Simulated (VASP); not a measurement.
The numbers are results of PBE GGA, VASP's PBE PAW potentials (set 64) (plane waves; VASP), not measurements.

A VASP calculation is set up with these files.

INCAR:
```
SYSTEM = NiSi2(110) slab
PREC = Normal; ENCUT = 400; LREAL = Auto
LASPH = .TRUE.
EDIFF = 1E-5; NELM = 100; NELMIN = 4
ALGO = Normal; LMAXMIX = 4
ISMEAR = 1; SIGMA = 0.1
GGA = PE
IBRION = 2; NSW = 50; ISIF = 2
EDIFFG = -0.03
LWAVE = .TRUE.; LCHARG = .FALSE.
DIPOL = 0.5 0.5 0.5
LDIPOL = .TRUE.; IDIPOL = 3
```

### POSCAR
```
NiSi2(110) slab
1.0
  3.8557693988   0.0000000000   0.0000000000
  0.0000000000   5.4528809299   0.0000000000
  0.0000000000   0.0000000000  26.6862007093
Si Ni
12 6
Cart
  1.9278846994   1.3632202325   8.5233857031
  0.0000000000   1.3632202325  10.4512769010
  0.0000000000   4.0896606974  10.4512769010
  1.9278846994   4.0896606974   8.5233857031
  1.9278846994   1.3632202325  12.3791680988
  0.0000000000   1.3632202325  14.3070326105
  0.0000000000   4.0896606974  14.3070326105
  1.9278846994   4.0896606974  12.3791680988
  1.9278846994   1.3632202325  16.2349238083
  0.0000000000   1.3632202325  18.1628150062
  0.0000000000   4.0896606974  18.1628150062
  1.9278846994   4.0896606974  16.2349238083
  0.0000000000   0.0000000000   8.5233857031
  1.9278846994   2.7264404650  10.4512769010
  0.0000000000   0.0000000000  12.3791680988
  1.9278846994   2.7264404650  14.3070326105
  0.0000000000   0.0000000000  16.2349238083
  1.9278846994   2.7264404650  18.1628150062
```

KPOINTS:
```
Automatic mesh
0
Gamma
7 5 1
0 0 0
```

POTCAR, in this order: Si Ni (PBE.64 set). Program: vasp_std.

The resulting files:

OUTCAR:
```
 ion  position               nearest neighbor table
   1  0.500  0.250  0.319-  13 2.36  13 2.36  14 2.36   4 2.73   4 2.73   2 2.73   2 2.73
   2  0.000  0.250  0.392-  14 2.36  14 2.36  15 2.36  13 2.36   3 2.73   3 2.73   5 2.73   1 2.73
                             5 2.73   1 2.73
   3  0.000  0.750  0.392-  14 2.36  14 2.36  15 2.36  13 2.36   2 2.73   2 2.73   8 2.73   4 2.73
                             8 2.73   4 2.73
   4  0.500  0.750  0.319-  13 2.36  13 2.36  14 2.36   1 2.73   1 2.73   3 2.73   3 2.73
   5  0.500  0.250  0.464-  16 2.36  15 2.36  15 2.36  14 2.36   6 2.73   6 2.73   8 2.73   8 2.73
                             2 2.73   2 2.73
   6  0.000  0.250  0.536-  15 2.36  16 2.36  16 2.36  17 2.36   5 2.73   5 2.73   7 2.73   7 2.73
                             9 2.73   9 2.73
   7  0.000  0.750  0.536-  15 2.36  16 2.36  16 2.36  17 2.36   8 2.73   8 2.73   6 2.73   6 2.73
                            12 2.73  12 2.73
   8  0.500  0.750  0.464-  16 2.36  15 2.36  15 2.36  14 2.36   7 2.73   7 2.73   5 2.73   5 2.73
                             3 2.73   3 2.73
   9  0.500  0.250  0.608-  17 2.36  17 2.36  18 2.36  16 2.36  12 2.73  12 2.73   6 2.73   6 2.73
                            10 2.73  10 2.73
  10  0.000  0.250  0.681-  18 2.36  18 2.36  17 2.36  11 2.73  11 2.73   9 2.73   9 2.73
  11  0.000  0.750  0.681-  18 2.36  18 2.36  17 2.36  10 2.73  10 2.73  12 2.73  12 2.73
  12  0.500  0.750  0.608-  17 2.36  17 2.36  18 2.36  16 2.36   9 2.73   9 2.73  11 2.73   7 2.73
                            11 2.73   7 2.73
  13  0.000  0.000  0.319-   1 2.36   4 2.36   1 2.36   4 2.36   3 2.36   2 2.36
  14  0.500  0.500  0.392-   2 2.36   3 2.36   2 2.36   3 2.36   5 2.36   8 2.36   1 2.36   4 2.36
  LATTYP: Found a simple orthorhombic cell.
 ALAT       =     3.8557693988
 B/A-ratio  =     1.4142134464
 C/A-ratio  =     6.9211091093
 Subroutine PRICEL returns:
 Original cell was already a primitive cell.
 Subroutine GETGRP returns: Found  8 space group operations
The static configuration has the point symmetry C_2v.
 The point group associated with its full space group is D_2h.
The dynamic configuration has the point symmetry C_2v.
 Subroutine INISYM returns: Found  8 space group operations
 Subroutine IBZKPT returns following result:
 Found     12 irreducible k-points:

 Following reciprocal coordinates:
            Coordinates               Weight
  0.000000  0.000000  0.000000      1.000000
  0.142857  0.000000  0.000000      2.000000
  0.285714  0.000000  0.000000      2.000000
  0.428571  0.000000  0.000000      2.000000
  0.000000  0.200000  0.000000      2.000000
  0.142857  0.200000  0.000000      4.000000
  0.285714  0.200000  0.000000      4.000000
  0.428571  0.200000  0.000000      4.000000
  0.000000  0.400000  0.000000      2.000000
  0.142857  0.400000  0.000000      4.000000
  0.285714  0.400000  0.000000      4.000000
  0.428571  0.400000  0.000000      4.000000
   k-points           NKPTS =     12   k-points in BZ     NKDIM =     12   number of bands    NBANDS=     64
   number of dos      NEDOS =    301   number of ions     NIONS =     18
   total plane-waves  NPLWV =  78400
   dimension x,y,z NGX =    20 NGY =   28 NGZ =  140
   dimension x,y,z NGXF=    40 NGYF=   56 NGZF=  280
   ions per type =              12   6
   PREC   = normal    normal or accurate (medium, high low for compatibility)
   ISTART =      0    job   : 0-new  1-cont  2-samecut
   ICHARG =      2    charge: 1-file 2-atom 10-const
   ISPIN  =      1    spin polarized calculation?
   LNONCOLLINEAR =      F non collinear calculations
   LSORBIT =      F    spin-orbit coupling
   INIWAV =      1    electr: 0-lowe 1-rand  2-diag
   ENCUT  =  400.0 eV  29.40 Ry    5.42 a.u.   6.29  8.89 43.52*2*pi/ulx,y,z
   NELM   =    100;   NELMIN=  4; NELMDL= -5     # of ELM steps
   EDIFF  = 0.1E-04   stopping-criterion for ELM
   LREAL  =      T    real-space projection
   NLSPLINE    = F    spline interpolate recip. space projectors
   LMAXMIX     =    4 max onsite mixed and CHGCAR
   VOSKOWN=      0    Vosko Wilk Nusair interpolation
   EDIFFG = -.3E-01   stopping-criterion for IOM
   NSW    =     50    number of steps for IOM
   NBLOCK =      1;   KBLOCK =     50    inner block; outer block
   IBRION =      2    ionic relax: 0-MD 1-quasi-New 2-CG
...
```

**OSZICAR**
```
...
DAV:   3    -0.101260611631E+03    0.47893E-01   -0.36199E-01  2224   0.107E+01    0.996E-01
DAV:   4    -0.101258585778E+03    0.20259E-02   -0.87619E-02  2336   0.469E+00    0.885E-01
DAV:   5    -0.101253071697E+03    0.55141E-02   -0.49728E-02  2416   0.425E+00    0.553E-01
DAV:   6    -0.101253399087E+03   -0.32739E-03   -0.47683E-02  2512   0.383E+00    0.640E-01
DAV:   7    -0.101249696516E+03    0.37026E-02   -0.16447E-02  2376   0.221E+00    0.119E-01
DAV:   8    -0.101249543957E+03    0.15256E-03   -0.20442E-03  2264   0.473E-01    0.386E-02
DAV:   9    -0.101249553089E+03   -0.91329E-05   -0.49862E-04  2272   0.205E-01    0.344E-02
DAV:  10    -0.101249550596E+03    0.24931E-05   -0.78407E-05  1792   0.102E-01
   3 F= -.10124955E+03 E0= -.10124727E+03  d E =-.224849E+00
       N       E                     dE             d eps       ncg     rms          rms(c)
DAV:   1    -0.101262299451E+03   -0.12746E-01   -0.81194E+00  1536   0.108E+01    0.465E-01
DAV:   2    -0.101269324217E+03   -0.70248E-02   -0.96209E-02  2144   0.261E+00    0.581E-01
DAV:   3    -0.101267859079E+03    0.14651E-02   -0.27180E-02  2088   0.273E+00    0.375E-01
DAV:   4    -0.101267428673E+03    0.43041E-03   -0.11191E-02  2336   0.171E+00    0.352E-01
DAV:   5    -0.101266347801E+03    0.10809E-02   -0.54731E-03  2392   0.107E+00    0.118E-01
DAV:   6    -0.101266482812E+03   -0.13501E-03   -0.22690E-03  2304   0.836E-01    0.149E-01
DAV:   7    -0.101266263257E+03    0.21955E-03   -0.11043E-03  2224   0.673E-01    0.334E-02
DAV:   8    -0.101266262607E+03    0.64984E-06   -0.11383E-04  2176   0.114E-01    0.116E-02
DAV:   9    -0.101266263885E+03   -0.12777E-05   -0.15923E-05   968   0.516E-02
   4 F= -.10126626E+03 E0= -.10126420E+03  d E =-.241563E+00
       N       E                     dE             d eps       ncg     rms          rms(c)
DAV:   1    -0.101309662386E+03   -0.43400E-01   -0.40781E+00  1568   0.769E+00    0.413E-01
DAV:   2    -0.101320864619E+03   -0.11202E-01   -0.12239E-01  2120   0.309E+00    0.602E-01
DAV:   3    -0.101319117334E+03    0.17473E-02   -0.28839E-02  2088   0.282E+00    0.340E-01
DAV:   4    -0.101318201154E+03    0.91618E-03   -0.49812E-03  2336   0.968E-01    0.193E-01
DAV:   5    -0.101318363912E+03   -0.16276E-03   -0.47635E-03  2312   0.108E+00    0.228E-01
DAV:   6    -0.101318054931E+03    0.30898E-03   -0.33306E-03  2184   0.110E+00    0.130E-01
DAV:   7    -0.101317894428E+03    0.16050E-03   -0.10028E-03  2328   0.554E-01    0.292E-02
DAV:   8    -0.101317900374E+03   -0.59456E-05   -0.17128E-04  2224   0.161E-01    0.377E-02
DAV:   9    -0.101317888632E+03    0.11741E-04   -0.53212E-05  1656   0.834E-02    0.138E-02
DAV:  10    -0.101317888099E+03    0.53284E-06   -0.10465E-05   880   0.381E-02
   5 F= -.10131789E+03 E0= -.10131574E+03  d E =-.516242E-01
       N       E                     dE             d eps       ncg     rms          rms(c)
DAV:   1    -0.101332597939E+03   -0.14709E-01   -0.56375E+00  1552   0.904E+00    0.491E-01
DAV:   2    -0.101348441470E+03   -0.15844E-01   -0.17060E-01  2168   0.365E+00    0.720E-01
DAV:   3    -0.101345957669E+03    0.24838E-02   -0.42421E-02  2120   0.343E+00    0.413E-01
DAV:   4    -0.101344633407E+03    0.13243E-02   -0.72191E-03  2336   0.116E+00    0.229E-01
DAV:   5    -0.101344832441E+03   -0.19903E-03   -0.64943E-03  2344   0.125E+00    0.267E-01
DAV:   6    -0.101344413576E+03    0.41887E-03   -0.45907E-03  2216   0.129E+00    0.155E-01
DAV:   7    -0.101344188131E+03    0.22544E-03   -0.14525E-03  2312   0.663E-01    0.364E-02
DAV:   8    -0.101344195363E+03   -0.72317E-05   -0.24578E-04  2264   0.195E-01    0.439E-02
DAV:   9    -0.101344180545E+03    0.14818E-04   -0.76095E-05  1752   0.972E-02    0.164E-02
DAV:  10    -0.101344180517E+03    0.27911E-07   -0.13742E-05   880   0.470E-02
   6 F= -.10134418E+03 E0= -.10134231E+03  d E =-.779166E-01
       N       E                     dE             d eps       ncg     rms          rms(c)
DAV:   1    -0.101344238990E+03   -0.58445E-04   -0.92175E-02  1544   0.115E+00    0.626E-02
DAV:   2    -0.101344495987E+03   -0.25700E-03   -0.27642E-03  2224   0.480E-01    0.910E-02
DAV:   3    -0.101344451865E+03    0.44123E-04   -0.69951E-04  2064   0.456E-01    0.525E-02
DAV:   4    -0.101344431413E+03    0.20452E-04   -0.10400E-04  2096   0.124E-01    0.291E-02
DAV:   5    -0.101344447104E+03   -0.15691E-04   -0.14310E-04  2136   0.225E-01    0.458E-02
DAV:   6    -0.101344428506E+03    0.18597E-04   -0.73553E-05  1784   0.172E-01    0.687E-03
DAV:   7    -0.101344429585E+03   -0.10781E-05   -0.93760E-06   840   0.349E-02
   7 F= -.10134443E+03 E0= -.10134262E+03  d E =-.781657E-01
       N       E                     dE             d eps       ncg     rms          rms(c)
DAV:   1    -0.101350574255E+03   -0.61457E-02   -0.31667E+00  1536   0.652E+00    0.274E-01
DAV:   2    -0.101352107041E+03   -0.15328E-02   -0.26361E-02  2152   0.128E+00    0.272E-01
DAV:   3    -0.101352103505E+03    0.35363E-05   -0.86387E-03  2168   0.169E+00    0.257E-01
DAV:   4    -0.101351506234E+03    0.59727E-03   -0.26878E-03  2200   0.975E-01    0.112E-01
DAV:   5    -0.101351767744E+03   -0.26151E-03   -0.28191E-03  2336   0.968E-01    0.192E-01
DAV:   6    -0.101351427568E+03    0.34018E-03   -0.12391E-03  2376   0.659E-01    0.244E-02
DAV:   7    -0.101351433636E+03   -0.60677E-05   -0.11822E-04  2152   0.878E-02    0.165E-02
DAV:   8    -0.101351431450E+03    0.21861E-05   -0.22125E-05   968   0.642E-02
   8 F= -.10135143E+03 E0= -.10135023E+03  d E =-.700187E-02
       N       E                     dE             d eps       ncg     rms          rms(c)
DAV:   1    -0.101351842317E+03   -0.40868E-03   -0.29910E-01  1536   0.200E+00    0.848E-02
DAV:   2    -0.101351973368E+03   -0.13105E-03   -0.25636E-03  2032   0.376E-01    0.810E-02
DAV:   3    -0.101351967241E+03    0.61272E-05   -0.74553E-04  2144   0.476E-01    0.728E-02
DAV:   4    -0.101351928232E+03    0.39009E-04   -0.27900E-04  2224   0.324E-01    0.376E-02
DAV:   5    -0.101351934745E+03   -0.65132E-05   -0.19043E-04  2128   0.188E-01    0.400E-02
DAV:   6    -0.101351929290E+03    0.54546E-05   -0.11372E-04  1832   0.176E-01    0.271E-02
DAV:   7    -0.101351921253E+03    0.80374E-05   -0.33044E-05  1264   0.121E-01
   9 F= -.10135192E+03 E0= -.10135089E+03  d E =-.749167E-02
       N       E                     dE             d eps       ncg     rms          rms(c)
DAV:   1    -0.101354001929E+03   -0.20726E-02   -0.60716E-01  1536   0.282E+00    0.140E-01
DAV:   2    -0.101355350859E+03   -0.13489E-02   -0.14627E-02  2192   0.138E+00    0.247E-01
DAV:   3    -0.101354884087E+03    0.46677E-03   -0.31978E-03  2152   0.103E+00    0.880E-02
DAV:   4    -0.101354875646E+03    0.84407E-05   -0.58793E-04  2352   0.311E-01    0.792E-02
DAV:   5    -0.101354898492E+03   -0.22846E-04   -0.78442E-04  2336   0.520E-01    0.840E-02
DAV:   6    -0.101354852306E+03    0.46186E-04   -0.35574E-04  2328   0.321E-01    0.280E-02
DAV:   7    -0.101354844033E+03    0.82730E-05   -0.49611E-05  1472   0.787E-02
  10 F= -.10135484E+03 E0= -.10135434E+03  d E =-.292278E-02
       N       E                     dE             d eps       ncg     rms          rms(c)
DAV:   1    -0.101354880573E+03   -0.28267E-04   -0.19954E-01  1536   0.163E+00    0.837E-02
DAV:   2    -0.101355374437E+03   -0.49386E-03   -0.52438E-03  2240   0.864E-01    0.159E-01
DAV:   3    -0.101355170631E+03    0.20381E-03   -0.12681E-03  2176   0.646E-01    0.513E-02
DAV:   4    -0.101355180293E+03   -0.96621E-05   -0.24055E-04  2288   0.212E-01    0.518E-02
DAV:   5    -0.101355176439E+03    0.38538E-05   -0.23397E-04  2208   0.284E-01    0.390E-02
DAV:   6    -0.101355176654E+03   -0.21507E-06   -0.11977E-04  1984   0.171E-01    0.233E-02
DAV:   7    -0.101355169985E+03    0.66691E-05   -0.20199E-05   952   0.689E-02
  11 F= -.10135517E+03 E0= -.10135493E+03  d E =-.324873E-02
```

OUTCAR:
```
------------------------ aborting loop because EDIFF is reached ----------------------------------------
  FORCE on cell =-STRESS in cart. coord.  units (eV):
  Direction    XX          YY          ZZ          XY          YZ          ZX
  --------------------------------------------------------------------------------------
  Total      -11.7438229     -9.1008749     -0.7106400      0.0000000      0.0000000      0.0000000
  in kB      -33.5348419    -25.9878236     -2.0292540      0.0000000      0.0000000      0.0000000
  external PRESSURE =     -20.5173065 kB  Pullay stress =       0.0000000 kB
  volume of cell :      561.08
      direct lattice vectors                 reciprocal lattice vectors
     3.855769399  0.000000000  0.000000000     0.259351610  0.000000000  0.000000000
     0.000000000  5.452880930  0.000000000     0.000000000  0.183389297  0.000000000
     0.000000000  0.000000000 26.686200709     0.000000000  0.000000000  0.037472550
 POSITION                                       TOTAL-FORCE (eV/Angst)
 -----------------------------------------------------------------------------------
      1.92788      1.45085      8.52443        -0.000000     -0.008399     -0.006817
      0.00000      1.35480     10.37919        -0.000000      0.001538     -0.017688
      3.85577      4.09808     10.37919        -0.000000     -0.001538     -0.017688
      1.92788      4.00203      8.52443        -0.000000      0.008399     -0.006817
      1.92788      1.35663     12.42202        -0.000000      0.025212     -0.001220
      0.00000      1.36981     14.26418        -0.000000     -0.025212      0.001220
      0.00000      4.08307     14.26418        -0.000000      0.025212      0.001220
      1.92788      4.09625     12.42202        -0.000000     -0.025212     -0.001220
      1.92788      1.37164     16.30701        -0.000000     -0.001538      0.017688
      3.85577      1.27559     18.16177         0.000000      0.008399      0.006817
      0.00000      4.17729     18.16177        -0.000000     -0.008399      0.006817
      1.92788      4.08124     16.30701        -0.000000      0.001538      0.017688
      0.00000      0.00000      8.53901        -0.000000      0.000000     -0.001690
      1.92788      2.72644     10.57845        -0.000000      0.000000     -0.007732
      0.00000      0.00000     12.32241        -0.000000      0.000000     -0.012089
      1.92788      2.72644     14.36379        -0.000000      0.000000      0.012089
      0.00000      0.00000     16.10775        -0.000000      0.000000      0.007732
      1.92788      2.72644     18.14719        -0.000000      0.000000      0.001690
 -----------------------------------------------------------------------------------
    total drift:                                0.000000      0.000000      0.000000
  FREE ENERGIE OF THE ION-ELECTRON SYSTEM (eV)
  ---------------------------------------------------
  free  energy   TOTEN  =      -101.3551699851 eV

  energy  without entropy=     -101.3544576363  energy(sigma->0) =     -101.35493254

 reached required accuracy - stopping structural energy minimisation
```
(Selected blocks of OUTCAR.)

**CONTCAR**
```
NiSi2(110) slab
   1.00000000000000
     3.8557693988000001    0.0000000000000000    0.0000000000000000
     0.0000000000000000    5.4528809299000001    0.0000000000000000
     0.0000000000000000    0.0000000000000000   26.6862007092999995
  Si              Ni
    12     6
Direct
     0.5000000000000000    0.2660700517919131    0.3194321504016959
     0.0000000000000000    0.2484562106002220    0.3889347130970545
     1.0000000000000000    0.7515437893997781    0.3889347130970545
     0.5000000000000000    0.7339299482080869    0.3194321504016959
     0.5000000000000000    0.2487922355589637    0.4654847174917487
     0.0000000000000000    0.2512077644410364    0.5345152825082513
     0.0000000000000000    0.7487922355589637    0.5345152825082513
     0.5000000000000000    0.7512077644410363    0.4654847174917487
     0.5000000000000000    0.2515437893997780    0.6110652869029455
     1.0000000000000000    0.2339299482080868    0.6805678495983040
     0.0000000000000000    0.7660700517919131    0.6805678495983040
     0.5000000000000000    0.7484562106002219    0.6110652869029455
     0.0000000000000000    0.0000000000000000    0.3199783313239221
     0.5000000000000000    0.5000000000000000    0.3964014163600049
     0.0000000000000000    0.0000000000000000    0.4617521401326894
     0.5000000000000000    0.5000000000000000    0.5382478598673106
     0.0000000000000000    0.0000000000000000    0.6035985836399950
     0.5000000000000000    0.5000000000000000    0.6800216686760781
```

The cell is a thin slab with vacuum, built from NiSi2 (fluorite): (110) face. The run is not spin-polarised, so no magnetic state was tried.
